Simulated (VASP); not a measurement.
Output of a VASP run:

### OSZICAR
```
       N       E                     dE             d eps       ncg     rms          rms(c)
DAV:   1     0.420934201903E+02    0.42093E+02   -0.35445E+03  2736   0.806E+02
DAV:   2     0.211809164160E+00   -0.41882E+02   -0.41721E+02  2752   0.208E+02
DAV:   3    -0.102408176127E+01   -0.12359E+01   -0.12322E+01  4568   0.320E+01
DAV:   4    -0.104308131067E+01   -0.19000E-01   -0.18881E-01  4088   0.342E+00
DAV:   5    -0.104334655680E+01   -0.26525E-03   -0.26519E-03  4768   0.254E-01    0.201E+00
DAV:   6    -0.104346890666E+01   -0.12235E-03   -0.13828E-03  4448   0.279E-01    0.124E+00
DAV:   7    -0.104385619014E+01   -0.38728E-03   -0.29131E-03  4368   0.403E-01    0.541E-02
DAV:   8    -0.104391521639E+01   -0.59026E-04   -0.12543E-04  4104   0.156E-01    0.175E-02
DAV:   9    -0.104392836730E+01   -0.13151E-04   -0.13845E-05  4352   0.312E-02    0.563E-03
DAV:  10    -0.104392762930E+01    0.73800E-06   -0.20648E-06  4456   0.133E-02    0.136E-03
DAV:  11    -0.104392761806E+01    0.11237E-07   -0.45574E-08  3592   0.258E-03
   1 F= -.10439276E+01 E0= -.10436126E+01  d E =-.944936E-03
```

File OUTCAR:
```
------------------------ aborting loop because EDIFF is reached ----------------------------------------
  FORCE on cell =-STRESS in cart. coord.  units (eV):
  Direction    XX          YY          ZZ          XY          YZ          ZX
  --------------------------------------------------------------------------------------
  Total       -0.0001605     -0.0001605      0.0008128      0.0137071     -0.0000000     -0.0000000
  in kB       -0.0034942     -0.0034942      0.0176943      0.2984071     -0.0000000     -0.0000000
  external PRESSURE =       0.0035686 kB  Pullay stress =       0.0000000 kB
  volume of cell :       73.59
      direct lattice vectors                 reciprocal lattice vectors
    -2.659800000  2.659800000  2.640000000     0.001420534  0.189404593  0.189393939
     2.659800000 -2.659800000  2.640000000     0.189404593  0.001420534  0.189393939
     2.620200000  2.620200000 -2.640000000     0.190825128  0.190825128  0.000000000
 POSITION                                       TOTAL-FORCE (eV/Angst)
 -----------------------------------------------------------------------------------
      0.00000      0.00000      0.00000        -0.000000      0.000000      0.000000
 -----------------------------------------------------------------------------------
    total drift:                               -0.000000     -0.000000      0.000000
  FREE ENERGIE OF THE ION-ELECTRON SYSTEM (eV)
  ---------------------------------------------------
  free  energy   TOTEN  =        -1.0439276181 eV

  energy  without entropy=       -1.0429826819  energy(sigma->0) =       -1.04361264
```
(Selected blocks of OUTCAR.)

### POSCAR
```
K
1
   -2.6598000000     2.6598000000     2.6400000000
    2.6598000000    -2.6598000000     2.6400000000
    2.6202000000     2.6202000000    -2.6400000000
K
1
Direct
  0.0000000000   0.0000000000   0.0000000000
```

Question: Reconstruct the remaining input files.

Answer: Several could match; the one computed here: the input of the run itself, PBE GGA, plane waves, VASP's PBE PAW potentials (set 64).

INCAR:
```
ALGO = Normal
EDIFF = 1E-7
ENCUT = 480
GGA = PE
ISIF = 2
ISMEAR = 1
LASPH = .True.
LCHARG = .False.
LREAL = .False.
LWAVE = .False.
NELM = 100
PREC = Accurate
SIGMA = 0.1
SYSTEM = K
```

**KPOINTS**
```
Automatic mesh
0
Gamma
10 10 10
0 0 0
```

POTCAR, in this order: K_sv (PBE.64 set). Program: vasp_std.

The compound is K in the bcc structure. This cell was strained or had an atom moved on purpose.
